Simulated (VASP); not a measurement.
# FeC17: core-level shifts, part 2 of 4

Which atoms of FeC17 bind their core electrons more tightly, and does the hole change the order?

VASP 6.6.1, plane waves and PAW; the level of theory is named at each step.

So far: The starting structure; Relaxation.

**2. Relaxation (continued)**

Level of this step: PBEsol, spin-polarised from a ferromagnetic start; plane waves and PAW (Fe, C) (VASP).

From OUTCAR (step 2):

```text
ion  position               nearest neighbor table
   1  0.777  0.888  0.522-   5 1.55  16 1.56   9 1.57  13 2.51  17 2.52   4 2.52   6 2.52   7 2.54
                             8 2.56
   2  0.221  0.107  0.482-   6 1.38  17 1.45  10 1.46
   3  0.225  0.777  0.482-   4 1.42  12 1.45   6 1.47
   4  0.446  0.889  0.482-   9 1.41  18 1.41   3 1.42   1 2.52
   5  0.890  0.113  0.482-  17 1.39   7 1.43   1 1.55
   6  0.110  0.891  0.482-   2 1.38  16 1.43   3 1.47   1 2.52
   7  0.776  0.222  0.481-  18 1.40   5 1.43  15 1.43   1 2.54
   8  0.776  0.552  0.481-  15 1.40  14 1.42  16 1.43   1 2.56
   9  0.551  0.775  0.481-  13 1.38   4 1.41   1 1.57
  10  0.448  0.224  0.481-  14 1.43  18 1.44   2 1.46
  11  0.218  0.439  0.481-  17 1.41  12 1.42  13 1.48
  12  0.108  0.550  0.481-  15 1.42  11 1.42   3 1.45
  13  0.448  0.559  0.480-   9 1.38  14 1.40  11 1.48   1 2.51
  14  0.554  0.447  0.480-  13 1.40   8 1.42  10 1.43
  15  0.887  0.444  0.480-   8 1.40  12 1.42   7 1.43
  16  0.888  0.775  0.480-   6 1.43   8 1.43   1 1.56
  17  0.106  0.219  0.479-   5 1.39  11 1.41   2 1.45   1 2.52
  18  0.558  0.109  0.478-   7 1.40   4 1.41  10 1.44

  LATTYP: Found a hexagonal cell.
 ALAT       =     7.4010000000
 C/A-ratio  =     1.9773878243

 Subroutine GETGRP returns: Found  1 space group operations
 (whereof  1 operations were pure point group operations)

The static configuration has the point symmetry C_1 .

 Found      5 irreducible k-points:

   k-points           NKPTS =      5   k-points in BZ     NKDIM =      5   number of bands    NBANDS=     69

   dimension x,y,z NGX =    36 NGY =   36 NGZ =   72
   dimension x,y,z NGXF=    72 NGYF=   72 NGZF=  144

   ENCUT  =  400.0 eV  29.40 Ry    5.42 a.u.  12.07 12.07 23.87*2*pi/ulx,y,z

   NELECT =      76.0000    total number of electrons

 k-points in reciprocal lattice and weights: Automatic mesh
   0.00000000  0.00000000  0.00000000       0.111
   0.33333333  0.00000000  0.00000000       0.222
   0.00000000  0.33333333  0.00000000       0.222
  -0.33333333  0.33333333  0.00000000       0.222
   0.33333333  0.33333333  0.00000000       0.222

 average (electrostatic) potential at core
       1 -50.6624       2 -57.4715       3 -57.3422       4 -57.2675       5 -57.0924
       6 -57.2688       7 -57.2670       8 -57.2659       9 -57.0934      10 -57.3766
      11 -57.3427      12 -57.1524      13 -57.2675      14 -57.4697      15 -57.3428
      16 -57.0934      17 -57.2687      18 -57.4709

 E-fermi :  -1.7867

 spin component 1
 k-point     1 :       0.0000    0.0000    0.0000
  band No.  band energies     occupation
    ...
     34      -4.7069      1.00000
     35      -2.9955      1.00000
     36      -2.9952      1.00000
     37      -2.4215      1.00000
     38      -1.7868      0.50071
     39      -1.1761      0.00000
     40      -1.1734      0.00000
     41      -0.5700      0.00000
     42       0.5687      0.00000
     43       0.5717      0.00000
    ...

 k-point     2 :       0.3333    0.0000    0.0000
  band No.  band energies     occupation
    ...
     34      -4.4073      1.00000
     35      -3.7567      1.00000
     36      -3.5427      1.00000
     37      -2.3842      1.00000
     38      -2.2305      1.00000
     39      -1.6363      0.01670
     40      -0.0956      0.00000
     41      -0.0519      0.00000
     42       0.3043      0.00000
     43       0.4810      0.00000
    ...

 k-point     3 :       0.0000    0.3333    0.0000
  band No.  band energies     occupation
    ...
     34      -4.4081      1.00000
     35      -3.7563      1.00000
     36      -3.5426      1.00000
     37      -2.3845      1.00000
     38      -2.2310      1.00000
     39      -1.6367      0.01694
     40      -0.0997      0.00000
     41      -0.0497      0.00000
     42       0.3039      0.00000
     43       0.4829      0.00000
    ...

 k-point     4 :      -0.3333    0.3333    0.0000
  band No.  band energies     occupation
    ...
     34      -4.4077      1.00000
     35      -3.7566      1.00000
     36      -3.5426      1.00000
     37      -2.3837      1.00000
     38      -2.2311      1.00000
     39      -1.6362      0.01662
     40      -0.0956      0.00000
     41      -0.0522      0.00000
     42       0.3047      0.00000
     43       0.4813      0.00000
    ...

 k-point     5 :       0.3333    0.3333    0.0000
  band No.  band energies     occupation
    ...
     34      -4.0337      1.00000
     35      -3.9978      1.00000
     36      -3.5923      1.00000
     37      -2.3067      1.00000
     38      -2.1717      1.00000
     39      -1.7271      0.19979
     40      -0.6096      0.00000
     41      -0.1765      0.00000
     42       0.2022      0.00000
     43       0.2934      0.00000
    ...

 spin component 2
 k-point     1 :       0.0000    0.0000    0.0000
  band No.  band energies     occupation
    ...
     34      -4.7069      1.00000
     35      -2.9955      1.00000
     36      -2.9952      1.00000
     37      -2.4214      1.00000
     38      -1.7868      0.50039
     39      -1.1761      0.00000
     40      -1.1734      0.00000
     41      -0.5697      0.00000
     42       0.5687      0.00000
     43       0.5718      0.00000
    ...

  energy-cutoff  :      400.00
  volume of cell :      694.21
      direct lattice vectors                 reciprocal lattice vectors
     7.401000000  0.000000000  0.000000000     0.135116876  0.078009765  0.000000000
    -3.700500000  6.409454013  0.000000000     0.000000000  0.156019530  0.000000000
     0.000000000  0.000000000 14.634647287     0.000000000  0.000000000  0.068330994

 POSITION                                       TOTAL-FORCE (eV/Angst)
 -----------------------------------------------------------------------------------
      2.46538      5.69053      8.08733         0.001143     -0.011733     -0.021070
      1.23447      0.70584      6.98192        -0.007238      0.007794     -0.023691
     -1.23536      4.97447      6.92083        -0.011278      0.008076      0.001395
     -0.01656      5.68940      7.00518         0.026408      0.001079     -0.016757
      6.16568      0.78592      7.20344         0.019345     -0.006059     -0.003540
     -2.45492      5.68905      7.00123        -0.011911     -0.000747      0.020387
      4.92508      1.42981      7.00463         0.001906     -0.007282     -0.011145
      3.70585      3.54120      7.00004        -0.016980      0.018736      0.009440
      1.16255      4.93822      7.20218         0.011383     -0.003179      0.006576
      2.46527      1.41648      6.92488        -0.000882      0.004628      0.009537
     -0.00327      2.84355      6.92193        -0.033897     -0.026734     -0.024045
     -1.23489      3.55327      6.91207        -0.015205      0.002106      0.020443
      1.22496      3.54181      7.00103         0.011631      0.018252      0.012584
      2.46524      2.83787      6.97864         0.000008      0.002075      0.008147
      4.93425      2.84291      6.92005         0.032994      0.000436      0.002971
      3.76708      4.93767      7.20110         0.011726      0.010514     -0.008635
      0.00548      1.43002      7.00250        -0.004806     -0.016078      0.019937
      3.69610      0.70612      6.98312        -0.014346     -0.001886     -0.002532
 -----------------------------------------------------------------------------------
    total drift:                               -0.008285     -0.015312     -0.038037

  FREE ENERGIE OF THE ION-ELECTRON SYSTEM (eV)
  ---------------------------------------------------
  free  energy   TOTEN  =      -167.2323553551 eV

  energy  without entropy=     -167.2133814947  energy(sigma->0) =     -167.22286842

 reached required accuracy - stopping structural energy minimisation

 total charge
# of ion       s       p       d       tot
------------------------------------------
    1        0.635   0.509   6.878   8.022
    2        0.864   1.773   0.000   2.637
    3        0.867   1.789   0.000   2.656
    4        0.864   1.798   0.000   2.662
    5        0.882   1.710   0.000   2.592
    6        0.864   1.797   0.000   2.662
    7        0.864   1.798   0.000   2.662
    8        0.864   1.798   0.000   2.662
    9        0.882   1.710   0.000   2.592
   10        0.862   1.793   0.000   2.655
   11        0.867   1.789   0.000   2.656
   12        0.859   1.803   0.000   2.662
   13        0.864   1.798   0.000   2.662
   14        0.864   1.774   0.000   2.638
   15        0.867   1.789   0.000   2.656
   16        0.882   1.710   0.000   2.592
   17        0.864   1.797   0.000   2.661
   18        0.864   1.773   0.000   2.638
--------------------------------------------------
tot         15.381  30.708   6.878  52.966

 magnetization (x)
# of ion       s       p       d       tot
------------------------------------------
    1        0.000   0.000   0.000   0.000
    2       -0.000  -0.000   0.000  -0.000
    3       -0.000  -0.000   0.000  -0.000
    4        0.000   0.000   0.000   0.000
    5       -0.000   0.000   0.000   0.000
    6        0.000   0.000   0.000   0.000
    7        0.000   0.000   0.000   0.000
    8        0.000   0.000   0.000   0.000
    9       -0.000   0.000   0.000  -0.000
   10        0.000   0.000   0.000   0.000
   11       -0.000  -0.000   0.000  -0.000
   12        0.000  -0.000   0.000   0.000
   13        0.000   0.000   0.000   0.000
   14       -0.000  -0.000   0.000  -0.000
   15       -0.000  -0.000   0.000  -0.000
   16       -0.000   0.000   0.000  -0.000
   17        0.000   0.000   0.000   0.000
   18       -0.000  -0.000   0.000  -0.000
--------------------------------------------------
tot          0.000   0.000   0.000   0.000

[... 4 further parts left out ...]
```

CONTCAR:

```
FeC17
   1.00000000000000
     7.4009999999999998    0.0000000000000000    0.0000000000000000
    -3.7004999999999999    6.4094540134000004    0.0000000000000000
     0.0000000000000000    0.0000000000000000   14.6346472873000000
  Fe              C
     1    17
Direct
     0.7770303873670009    0.8878330652618394    0.5526151297394607
     0.2218599573588972    0.1101242649026579    0.4770815471269656
     0.2211383851223338    0.7761138172746684    0.4729073631010413
     0.4415902104283136    0.8876567355435582    0.4786711521221831
     0.8943966973951009    0.1226189135328523    0.4922180167734964
     0.1121007156338023    0.8876028040479148    0.4784010631091418
     0.7770008787840327    0.2230784577584611    0.4786333773140689
     0.7769706246573718    0.5524956176291307    0.4783195577209243
     0.5423088305258497    0.7704582574022218    0.4921321315789040
     0.4435987946400168    0.2209988922942481    0.4731842160512335
     0.2213822828735791    0.4436493339952639    0.4729825883287168
     0.1103351796248878    0.5543796119507373    0.4723085360123220
     0.4418077550431654    0.5525911344217466    0.4783876258043406
     0.5544768051187623    0.4427634972392276    0.4768573749549146
     0.8884758650810102    0.4435494995233120    0.4728540629578111
     0.8941823939915554    0.7703737002772624    0.4920585971227483
     0.1122953099434193    0.2231106130976273    0.4784876719828597
     0.5544906004109014    0.1101692268472782    0.4771637231988721
```

The moments of the start collapse, so the state is non-magnetic; other starts or orders were not tried. The PAW data sets were made with PBE, which is usual practice but a small mismatch for other functionals.

The steps of the relaxation:

| step | energy less that of the first step (eV) | largest force (eV/Å) |
| --- | --- | --- |
| 1 | 0.0000 | 9.2670 |
| 2 | 4.8704 | 12.8539 |
| 3 | -1.7809 | 2.2374 |
| 4 | -1.7929 | 1.7539 |
| 5 | -1.5603 | 3.8156 |
| 6 | -1.9776 | 1.0187 |
| 7 | -2.1230 | 0.9913 |
| 8 | -2.1243 | 1.1044 |
| 9 | -2.2361 | 0.8641 |
| 10 | -2.2805 | 0.7480 |
| 11 | -2.3485 | 0.7225 |
| 12 | -2.3496 | 0.8049 |
| 13 | -2.4069 | 0.6013 |
| 14 | -2.4178 | 0.6804 |
| 15 | -2.4555 | 0.5017 |
| 16 | -2.4565 | 0.4963 |
| 17 | -2.4820 | 0.1814 |
| 18 | -2.4821 | 0.1890 |
| 19 | -2.4854 | 0.1215 |
| 20 | -2.4854 | 0.0975 |
| 21 | -2.4859 | 0.0756 |
| 22 | -2.4860 | 0.0494 |

The atoms that moved most (Å):

```csv
atom,dx,dy,dz,length
Fe1,0.000,-0.003,0.453,0.453
C16,0.065,-0.030,0.182,0.196
C9,-0.048,-0.027,0.165,0.174
C5,-0.001,0.061,0.152,0.163
C3,-0.024,-0.003,-0.139,0.141
C12,0.004,0.027,-0.122,0.125
C11,0.010,0.029,-0.114,0.118
C10,-0.023,-0.019,-0.111,0.115
```

Final coordinates:

```cif
data_structure
_symmetry_space_group_name_H-M 'P 1'
_symmetry_Int_Tables_number 1
_cell_length_a 7.4010
_cell_length_b 7.4010
_cell_length_c 14.6346
_cell_angle_alpha 90.000
_cell_angle_beta 90.000
_cell_angle_gamma 120.000
_cell_volume 694.21
loop_
_atom_site_label
_atom_site_type_symbol
_atom_site_fract_x
_atom_site_fract_y
_atom_site_fract_z
_atom_site_occupancy
Fe1 Fe 0.77703 0.88783 0.55262 1
C2 C 0.22186 0.11012 0.47708 1
C3 C 0.22114 0.77611 0.47291 1
C4 C 0.44159 0.88766 0.47867 1
C5 C 0.89440 0.12262 0.49222 1
C6 C 0.11210 0.88760 0.47840 1
C7 C 0.77700 0.22308 0.47863 1
C8 C 0.77697 0.55250 0.47832 1
C9 C 0.54231 0.77046 0.49213 1
C10 C 0.44360 0.22100 0.47318 1
C11 C 0.22138 0.44365 0.47298 1
C12 C 0.11034 0.55438 0.47231 1
C13 C 0.44181 0.55259 0.47839 1
C14 C 0.55448 0.44276 0.47686 1
C15 C 0.88848 0.44355 0.47285 1
C16 C 0.89418 0.77037 0.49206 1
C17 C 0.11230 0.22311 0.47849 1
C18 C 0.55449 0.11017 0.47716 1
```

Numbers from this step:

| Quantity | Value |
| --- | --- |
| free energy (TOTEN) | -167.2324 eV |
| energy at zero smearing | -167.2229 eV |
| Fermi energy | -1.787 eV |

The spin moment in the PAW sphere vanishes on all atoms.

At PBEsol, with these data sets, the largest force is down to 0.049 eV/Å.

Measured cost of this study's runs, whether or not they are used above (VASP, PBEsol, spin-polarised, FeC17, 18 atoms, k-mesh 3×3×1, cutoff 400 eV), all on 8 MPI ranks of Intel Xeon 6975P-C (Granite Rapids), shared host:

| run | runs | wall time |
| --- | --- | --- |
| relaxation of atoms | 1 | 3.5 min |
| SCF | 1 | 26 s |
| SCF, with a core hole | 3 | 26 to 27 s each |

(Part 2 of 4 ends here.)

[Lines on the potential files, build, host, timing and source positions are cut from VASP's logs without a mark.]

[Logs are printed without paths, hosts, clocks, repeated set-up lines and the standing remarks that a program may print on its own settings, such as how far it seeks lower states.]

[Hosts, paths, dates, database ids (printed as entryN), source tags and the programs' standing remarks are cut or masked in the printed files.]
